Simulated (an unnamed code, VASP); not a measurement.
## InAs in two plane-wave programs

Wanted: the spread between two codes on one cell, functional and k mesh. The cell is generated by rule, not measured, and may not be a known phase. The structure shown is the end of the unnamed-code relaxation below.

Program: the unnamed code. Level of theory: plane waves, with VASP 6.6.1 beside it; PBEsol. Results are calculated unless marked as measured.

### 1. Set-up

The structure is tetragonal, space group I-4m2 (No. 119). The conventional cell has a = 4.214 Å, b = 4.214 Å, c = 6.227 Å, α = 90.00°, β = 90.00°, γ = 90.00°. In has 4 As at 2.62 Å nearest. As has 4 In at 2.62 Å nearest. Farther neighbours are not listed.

### 2. The unnamed code: relaxation, PBEsol

The unnamed code runs on its default PAW (the set named soft_2) files.

This run makes the geometry at which the two programs are then compared.

input.yaml reads:

```yaml
crystal:
  lattice:
    - [4.214, 0.0, 0.0]
    - [0.0, 4.214, 0.0]
    - [0.0, 0.0, 6.3513528337]
  atoms:
    - { symbol: In, position: [0.0, 0.0, 0.0] }
    - { symbol: As, position: [0.5, 0.0, 0.25] }
    - { symbol: In, position: [0.5, 0.5, 0.5] }
    - { symbol: As, position: [0.0, 0.5, 0.75] }
kpoints:
  mp_grid: { grid: [6, 6, 4] }
scf:
  occupations: { method: fixed }
  max_iter: 120
hamiltonian:
  xc: pbesol
output: {}
relax:
  f_tol: 0.01
  max_steps: 40
  cell: { fix: [a, b, angles] }
```

Command:

```sh
> dft run input.yaml --threads 4 --pin off --max-ram 10240MiB --backend cpu --events-out ev --progress --plain --runs-dir out
```

Numbers of over 12 decimals in the logs are rounded to 6 here.

The log of the run:

```text
Engine: dft, aarch64-unknown-linux-gnu
Pseudopotentials: kind: paw
Pseudopotential: In, paw, valence charge 13, recommended cutoff 420 eV (normal), In.paw
Pseudopotential: As, paw, valence charge 15, recommended cutoff 420 eV (normal), As.paw
Functional definition: PBEsol
  exchange = pbesol_x
  correlation = pbesol_c
Crystal: 4 atoms, lattice volume = 112.786 Å³
Basis set: ecut = 420 eV, 2193 PW (Γ), exchange–correlation on 60×60×90 points (8 copies of the dense FFT grid, shifted against one another)
Bands: 34, of which v1, the nominal top of the filled ones, is band 28 counted from 1 (27 counted from 0)
Symmetry: 16 space group operations
Space group: I-4m2 (ITA 119), of the structure as read, at distance tolerance 4.8e-5 Å
k-points: 30 of 144 (time reversal used)
Non-local potential: In, projectors of the file, l = 0: 2, l = 1: 2, l = 2: 2, l = 3: 2
Non-local potential: As, projectors of the file, l = 0: 2, l = 1: 2, l = 2: 3, l = 3: 1
PAW form: soft (Blöchl's): semilocal exchange-correlation on the pseudo side does not see the compensation charge
PAW frozen core: In, regenerated for the run's functional, and the local potential with it (the file was generated under x = pbe(κ = 0.804, μ = 0.219515), c = pbe(β = 0.066725))
PAW frozen core: As, regenerated for the run's functional, and the local potential with it (the file was generated under x = pbe(κ = 0.804, μ = 0.219515), c = pbe(β = 0.066725))
PAW one-centre angular grid: In, 590 points (default); XC on 64 Gauss nodes
PAW one-centre angular grid: As, 590 points (default); XC on 64 Gauss nodes
Initial density: superposition of atomic densities (neutral atoms: chi_scale 0, normalization atom), corrected by the library's trained network
Initial wavefunctions: pseudopotential atomic-orbital guess
Functional: x = pbesol(κ = 0.804, μ = 0.123457), c = pbesol(β = 0.046)
SCF iter   1: F=—  HF=-20677.617201 eV  |F-HF|=—  |Δ(HF+E_count)|=         —  Δρ=4.33e-3  dr2=3.47e-2  ethr=1.77e-3  ⟨swp⟩=5.0  Hψ=3608  notcnv=0  defer=114
preconditioner: auto → Resta (q_TF=auto, 2.428 Å⁻¹)  ε∞=3.3  [insulator: Δε(μ)=0.000 eV  Ē_g=13.817 eV  n_scr=28 (ndim 8)  ℏωp=21.0 eV  f_vac=0.108  ε∞_Penn≈3.3]
SCF iter   2: F=—  HF=-20677.605123 eV  |F-HF|=—  |Δ(HF+E_count)|=   1.21e-2  Δρ=1.96e-3  dr2=6.82e-3  ethr=6.20e-5  ⟨swp⟩=2.8  Hψ=1987  notcnv=0  defer=120
SCF iter   3: F=—  HF=-20677.603709 eV  |F-HF|=—  |Δ(HF+E_count)|=   1.41e-3  Δρ=5.45e-4  dr2=5.85e-4  ethr=1.22e-5  ⟨swp⟩=3.0  Hψ=1689  notcnv=0  defer=120
SCF iter   4: F=—  HF=-20677.603775 eV  |F-HF|=—  |Δ(HF+E_count)|=   6.65e-5  Δρ=2.58e-4  dr2=1.13e-4  ethr=1.04e-6  ⟨swp⟩=2.4  Hψ=1744  notcnv=0  defer=120
SCF iter   5: F=—  HF=-20677.603863 eV  |F-HF|=—  |Δ(HF+E_count)|=   8.76e-5  Δρ=4.83e-5  dr2=2.82e-6  ethr=2.01e-7  ⟨swp⟩=2.1  Hψ=1279  notcnv=0  defer=77
SCF iter   6: F=—  HF=-20677.603873 eV  |F-HF|=—  |Δ(HF+E_count)|=   1.05e-5  Δρ=2.75e-5  dr2=5.72e-7  ethr=5.04e-9  ⟨swp⟩=2.0  Hψ=1805  notcnv=0  defer=56
SCF iter   7: F=-20677.603873 eV  HF=-20677.603873 eV  |F-HF|=1.10e-8  |Δ(HF+E_count)|=   5.69e-7  Δρ=5.56e-6  dr2=3.10e-8  ethr=1.79e-10  ⟨swp⟩=2.8  Hψ=3859  notcnv=0
SCF 1 converged in 7 iterations: F = -20677.603873 eV  dr2 = 3.10e-8
  greatest PAW one-centre occupation: 0.999 electrons in one spin orbital (limit 2), on the As atom at site 3 (counted from 0), in its partial waves of l = 2
relax step   1: F+E_penalty+E_count = -20677.60387257 eV  Δ(F+E_penalty+E_count) = +0.000e0 eV  max|allowed force component| = 3.426e-17 eV/Å  Δτ_max = 0.0000 Å  P = -0.039 GPa  Ω = 112.786 Å³  fix = [a, b, alpha, beta, gamma]  reactions: a +0.837, b +0.837 GPa  (7 SCF iters, dr2 threshold 1.00e-7 eV, accepted)
[...]
relax step   2: F+E_penalty+E_count = -20677.61588536 eV  Δ(F+E_penalty+E_count) = -1.201e-2 eV  max|allowed force component| = 1.995e-17 eV/Å  Δτ_max = 0.0000 Å  P = +1.552 GPa  Ω = 109.891 Å³  energy of the carried Pulay correction = +5.478e-4 eV  fix = [a, b, alpha, beta, gamma]  reactions: a +2.051, b +2.051 GPa  (6 SCF iters, dr2 threshold 4.00e-7 eV, accepted)
[...]
relax step   3: F+E_penalty+E_count = -20677.61689370 eV  Δ(F+E_penalty+E_count) = -1.008e-3 eV  max|allowed force component| = 5.204e-17 eV/Å  Δτ_max = 0.0000 Å  P = +1.157 GPa  Ω = 110.573 Å³  energy of the carried Pulay correction = +4.176e-4 eV  fix = [a, b, alpha, beta, gamma]  reactions: a +1.743, b +1.743 GPa  (4 SCF iters, dr2 threshold 4.00e-7 eV, accepted)
[...]
relax step   4: F+E_penalty+E_count = -20677.61648444 eV  Δ(F+E_penalty+E_count) = +4.093e-4 eV  max|allowed force component| = 5.117e-17 eV/Å  Δτ_max = 0.0000 Å  P = +1.157 GPa  Ω = 110.573 Å³  fix = [a, b, alpha, beta, gamma]  reactions: a +1.744, b +1.744 GPa  stress off target by 1.70e-2 GPa on what of the cell is left free  SCF on the basis re-selected at this cell (its energy is not comparable with the rows above)  (6 SCF iters)
basis re-selected at this cell: Δ(F+E_penalty+E_count) = +4.093e-4 eV, ΔP = +0.000 GPa vs the last step (what re-selecting the basis moved, of the pressure what is left beyond the Pulay correction that the steps carried, after the strain that the cell walked since its last selection, with what the two solves' SCF thresholds leave and, on support functions, any second-order correction that the steps lacked; it is no m [...]
SCF converged after 6 iterations
Free energy (F): -20677.616484 eV
Harris-Foulkes:  -20677.616484 eV  (|F-HF|=1.09e-11)
Internal energy: -20677.616484 eV  (E = F + TS)
E sigma→0 (E₀):  -20677.616484 eV
Fermi energy:    7.784576 eV
--- Per-component energies (eV) ---
  E_band       = -631.298245
  E_kinetic    = 694.544620
  E_local      = -6553.074761  (includes V_loc(G=0)·N_el)
  E_nonlocal   = -599.510866
  E_hartree    = 3165.233612
  E_xc         = -584.202116
  E_vxc        = -358.208047  (∫ρ·V_xc dr)
  E_paw        = -11755.367676  (= ΣΔE_a)
  E_vpaw       = -145.516430  (= ΣTr[D̂ρ^β])
  E_aug_tail   = 0.000068  (compensation charges beyond the density's cutoff)
  E_ewald      = -5047.644028
  E_core_change = 2.404662  (= ΣΔE_core)
  E_smearing   = -0.000000  (= −TS)
  E_closure    = -0.000000  (closes the sum)
  Σ components = -20677.616484   (vs F -20677.616484, Δ=0.00e0)
--- Forces (eV/Å), atoms counted from 1 ---
  atom   1  In     0.00000000     0.00000000    -0.00000000
  atom   2  As    -0.00000000     0.00000000     0.00000000
  atom   3  In     0.00000000     0.00000000    -0.00000000
  atom   4  As    -0.00000000     0.00000000     0.00000000
  max |Σ_I F_I| component: 1.28e-16 eV/Å
--- Stress (GPa, compression-positive) ---
        1.743730       0.000000      -0.000000
        0.000000       1.743730       0.000000
       -0.000000      -0.000000      -0.017046
  P = ⅓ Tr σ = 1.1568 GPa (11.568 kbar)
--- Band table (eV; the first three rows and the last of 30) ---
  k-point 0: bands = [... 24 lower, 5.5395, 7.4081, 7.5542, 7.7846, 7.7846, 9.3036, 9.9570, 11.5574, ... 2 higher]
  k-point 1: bands = [... 24 lower, 5.7656, 5.7656, 7.2674, 7.2674, 9.3067, 9.4864, 10.1984, 10.9931, ... 2 higher]
  k-point 2: bands = [... 24 lower, 6.4009, 6.4009, 6.4009, 6.4009, 10.0594, 10.0594, 10.4259, 10.4259, ... 2 higher]
  k-point 29: bands = [... 24 lower, 4.7269, 4.7269, 4.8102, 4.8102, 11.6389, 11.6389, 11.7355, 11.7355, ... 2 higher]
--- Relaxed structure (3 steps of the walk, 3 accepted, 1 SCFs on fresh bases) ---
  F+E_penalty+E_count = -20677.61648444 eV   max|allowed force component| = 5.117e-17 eV/Å   (the final SCF, on the basis selected at the relaxed cell)
  cell:  # Å, volume = 110.5727 Å³
    - [4.214, 0.0, 0]
    - [0.0, 4.214, 0]
    - [0, 0, 6.226712]
  atoms:
    - { symbol: In, position: [0, 0, 0] }
    - { symbol: As, position: [0.5, 0, 0.250000] }
    - { symbol: In, position: [0.5, 0.5, 0.500000] }
    - { symbol: As, position: [0, 0.5, 0.75] }
```

It took 7.5 s on 4 threads of Arm Neoverse V2, shared host; peak memory 0.51 GiB.

### 3. VASP: single point, PBEsol

The same cell, functional and mesh now go to VASP, with its own data sets.

Lines of VASP's logs that name or quote its potential files are left out.

INCAR reads:

```
SYSTEM = InAs
PREC = Accurate
ENCUT = 500
EDIFF = 1E-06
NELM = 120
ISMEAR = 0
SIGMA = 0.01
LREAL = .FALSE.
ALGO = Normal
GGA = PS
NBANDS = 24
LORBIT = 11
LWAVE = .FALSE.
LCHARG = .FALSE.
ISIF = 2
LASPH = .TRUE.
GGA_COMPAT = .FALSE.
```

POSCAR reads:

```
InAs
1.0
    4.2140000000      0.0000000000      0.0000000000
    0.0000000000      4.2140000000      0.0000000000
    0.0000000000      0.0000000000      6.2267117659
In As
2 2
Direct
    0.0000000000      0.0000000000      0.0000000000
    0.5000000000      0.5000000000      0.5000000000
    0.5000000000      0.0000000000      0.2500000000
    0.0000000000      0.5000000000      0.7500000000
```

KPOINTS reads:

```
Automatic mesh
0
Gamma
6 6 4
0 0 0
```

PAW data sets: In_d and As (PBE family, release 64).

Command:

```sh
> mpirun -np 1 vasp_std
```

The log of the run:

```text
[banner, memory and clock lines left out]
running    1 mpi-ranks, on    1 nodes
 distrk:  each k-point on    1 cores,    1 groups
 distr:  one band on    1 cores,    1 groups

 POSCAR found type information on POSCAR InAs
 POSCAR found :  2 types and       4 ions
|                                                                             |
|               ----> ADVICE to this user running VASP <----                  |
|                                                                             |
|     You enforced a specific xc type in the INCAR file but a different       |
|     [... a line on the potential file left out ...]
|     I HOPE YOU KNOW WHAT YOU ARE DOING!                                     |
|                                                                             |

 LDA part: xc-table for (Slater+PW92), standard interpolation
 POSCAR, INCAR and KPOINTS ok, starting setup
 FFT: planning ... GRIDC
 FFT: planning ... GRID_SOFT
 FFT: planning ... GRID
 WAVECAR not read
 entering main loop
       N       E                     dE             d eps       ncg     rms          rms(c)
DAV:   1     0.288429431641E+03    0.28843E+03   -0.16247E+04  1440   0.160E+03
DAV:   2     0.101318556422E+02   -0.27830E+03   -0.27154E+03  1488   0.390E+02
DAV:   3    -0.165337790813E+02   -0.26666E+02   -0.26454E+02  1848   0.135E+02
DAV:   4    -0.174824387888E+02   -0.94866E+00   -0.94787E+00  1616   0.280E+01
DAV:   5    -0.175382391783E+02   -0.55800E-01   -0.55797E-01  2376   0.583E+00    0.636E+00
DAV:   6    -0.170005013475E+02    0.53774E+00   -0.10144E+00  1960   0.152E+01    0.343E+00
DAV:   7    -0.169434895418E+02    0.57012E-01   -0.43785E-01  2248   0.481E+00    0.887E-01
DAV:   8    -0.169387870335E+02    0.47025E-02   -0.48079E-02  2152   0.273E+00    0.387E-01
DAV:   9    -0.169387121845E+02    0.74849E-04   -0.33196E-03  2272   0.763E-01    0.168E-01
DAV:  10    -0.169389314732E+02   -0.21929E-03   -0.52195E-04  2152   0.235E-01    0.944E-02
DAV:  11    -0.169389836684E+02   -0.52195E-04   -0.28977E-04  1752   0.214E-01    0.730E-02
DAV:  12    -0.169389811172E+02    0.25513E-05   -0.19801E-05  1424   0.410E-02    0.248E-02
DAV:  13    -0.169389800638E+02    0.10533E-05   -0.67412E-06  1744   0.154E-02    0.953E-03
DAV:  14    -0.169389801597E+02   -0.95866E-07   -0.72796E-07  1048   0.586E-03
   1 F= -.16938980E+02 E0= -.16938941E+02  d E =-.783597E-04
```

From OUTCAR (step 3):

```text
ion  position               nearest neighbor table
   1  0.000  0.000  0.000-   3 2.62   4 2.62   4 2.62   3 2.62
   2  0.500  0.500  0.500-   3 2.62   4 2.62   3 2.62   4 2.62
   3  0.500  0.000  0.250-   1 2.62   2 2.62   2 2.62   1 2.62
   4  0.000  0.500  0.750-   1 2.62   2 2.62   1 2.62   2 2.62

  LATTYP: Found a simple tetragonal cell.
 ALAT       =     4.2140000000
 C/A-ratio  =     1.4776250038

 Subroutine GETGRP returns: Found  8 space group operations
 (whereof  8 operations were pure point group operations)

The static configuration has the point symmetry D_2d.

 Found     30 irreducible k-points:

   k-points           NKPTS =     30   k-points in BZ     NKDIM =     30   number of bands    NBANDS=     24

   dimension x,y,z NGX =    32 NGY =   32 NGZ =   48
   dimension x,y,z NGXF=    64 NGYF=   64 NGZF=   96

   ENCUT  =  500.0 eV  36.75 Ry    6.06 a.u.   7.68  7.68 11.35*2*pi/ulx,y,z

   NELECT =      36.0000    total number of electrons

 k-points in reciprocal lattice and weights: Automatic mesh
   0.00000000  0.00000000  0.00000000       0.007
   0.16666667  0.00000000  0.00000000       0.028
   0.33333333  0.00000000  0.00000000       0.028
   0.50000000  0.00000000  0.00000000       0.014
   0.16666667  0.16666667  0.00000000       0.028
   0.33333333  0.16666667  0.00000000       0.056
   0.50000000  0.16666667  0.00000000       0.028
   0.33333333  0.33333333  0.00000000       0.028
   0.50000000  0.33333333  0.00000000       0.028
[...]
0.50000000  0.33333333  0.50000000       0.028
   0.50000000  0.50000000  0.50000000       0.007

 average (electrostatic) potential at core
       1 -96.4332       2 -96.4332       3 -49.4962       4 -49.4962

 E-fermi :   4.4495

 k-point     1 :       0.0000    0.0000    0.0000
  band No.  band energies     occupation
    ...
     15       2.1989      2.00000
     16       4.0790      2.00000
     17       4.2188      2.00000
     18       4.4495      1.00000
     19       4.4495      1.00000
     20       5.9613      0.00000
     21       6.6126      0.00000
     22       8.2099      0.00000
     23       8.2099      0.00000
     24       8.2968      0.00000

 k-point     2 :       0.1667    0.0000    0.0000
  band No.  band energies     occupation
    ...
     14       1.4662      2.00000
     15       2.3728      2.00000
     16       2.3756      2.00000
     17       3.6966      2.00000
     18       4.3646      2.00000
     19       5.6684      0.00000
     20       6.3828      0.00000
     21       7.7387      0.00000
     22       8.0219      0.00000
     23       8.4010      0.00000
    ...

 k-point     3 :       0.3333    0.0000    0.0000
  band No.  band energies     occupation
    ...
     14       0.6162      2.00000
     15       0.9071      2.00000
     16       2.5034      2.00000
     17       2.8494      2.00000
     18       4.0505      2.00000
     19       6.5424      0.00000
     20       6.8324      0.00000
     21       8.3723      0.00000
     22       8.9501      0.00000
     23       9.4659      0.00000
    ...

  Total        1.2717020      1.2717020      0.0590786      0.0000000      0.0000000     -0.0000000
  in kB       18.4267233     18.4267233      0.8560381      0.0000000      0.0000000     -0.0000000
  external PRESSURE =      12.5698282 kB  Pullay stress =       0.0000000 kB

  energy-cutoff  :      500.00
  volume of cell :      110.57
      direct lattice vectors                 reciprocal lattice vectors
     4.214000000  0.000000000  0.000000000     0.237304224  0.000000000  0.000000000
     0.000000000  4.214000000  0.000000000     0.000000000  0.237304224  0.000000000
     0.000000000  0.000000000  6.226711766     0.000000000  0.000000000  0.160598409

 POSITION                                       TOTAL-FORCE (eV/Angst)
 -----------------------------------------------------------------------------------
      0.00000      0.00000      0.00000         0.000000     -0.000000      0.000000
      2.10700      2.10700      3.11336        -0.000000      0.000000     -0.000000
      2.10700      0.00000      1.55668         0.000000     -0.000000      0.000000
      0.00000      2.10700      4.67003         0.000000     -0.000000      0.000000
 -----------------------------------------------------------------------------------
    total drift:                                0.000000      0.000000     -0.000000

  FREE ENERGIE OF THE ION-ELECTRON SYSTEM (eV)
  ---------------------------------------------------
  free  energy   TOTEN  =       -16.9389801597 eV

  energy  without entropy=      -16.9389018000  energy(sigma->0) =      -16.93894098

 total charge
# of ion       s       p       d       tot
------------------------------------------
    1        0.849   0.736   9.889  11.474
    2        0.849   0.736   9.889  11.474
    3        1.223   1.561   0.022   2.807
    4        1.223   1.561   0.022   2.807
--------------------------------------------------
tot          4.145   4.595  19.822  28.562

[... 3 further parts left out ...]
```

The run ends at a pressure of 1.26 GPa.

### 4. Comparison

Known differences besides the potentials themselves: fixed occupations in the unnamed code, narrow Gaussian smearing in VASP; the data sets hold 56 valence electrons in the unnamed code (on its default PAW (the set named soft_2) files) and 36 in VASP; the cutoff is 420 eV in the unnamed code and 500 eV in VASP; the unnamed code makes its cores anew for this functional, VASP keeps those of its PBE data sets; the unnamed code's pressure holds a Pulay correction, VASP's none. Total energies have different zeros and are not compared.

The two programs side by side:

```csv
quantity,unnamed code,VASP,difference
pressure (GPa),1.16,1.26,-0.10
```

### 5. Outcome

```json
{
  "difference in pressure (single point, PBEsol)": "-0.10 GPa"
}
```

What this shows: The difference in pressure is -0.10 GPa (single point, PBEsol), within the 1 GPa picked in this series as the mark of a large difference. The data sets hold unlike numbers of valence electrons (56 in the unnamed code and 36 in VASP), so part of the differences may come from the potentials. Such differences can come from data sets, numerical settings and the points named under the comparisons, not from the functional's error against experiment.

[Lines on the potential files, build, host, timing and source positions are cut from VASP's logs without a mark.]

[Logs are printed without paths, hosts, clocks, repeated set-up lines and the standing remarks that a program may print on its own settings, such as how far it seeks lower states.]

[Hosts, paths, dates, database ids (printed as entryN), source tags and the programs' standing remarks are cut or masked in the printed files.]

[VASP runs that did not converge can be left out without a line of their own.]
